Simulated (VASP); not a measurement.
All values below come from LDA (Ceperley-Alder, Perdew-Zunger), VASP's LDA PAW potentials (set 64) (plane waves; VASP). Each cell was relaxed at this level.

Q: Which of these has an unstable (imaginary) mode at Γ?
A. SrTe, Fm-3m (225)
B. BP, F-43m (216)
C. BN, P6_3/mmc (194), layered, with N atoms directly above N atoms
D. MgB2, P6/mmm (191)

A: C, BN, P6_3/mmc (194). This is a hypothetical stacking, not that of ordinary h-BN, where B sits above N; the unstable pair is a sliding of the layers. Its optical Γ-point modes are 42i (×2), 98, 779, 815, 1380 (×4) cm⁻¹.
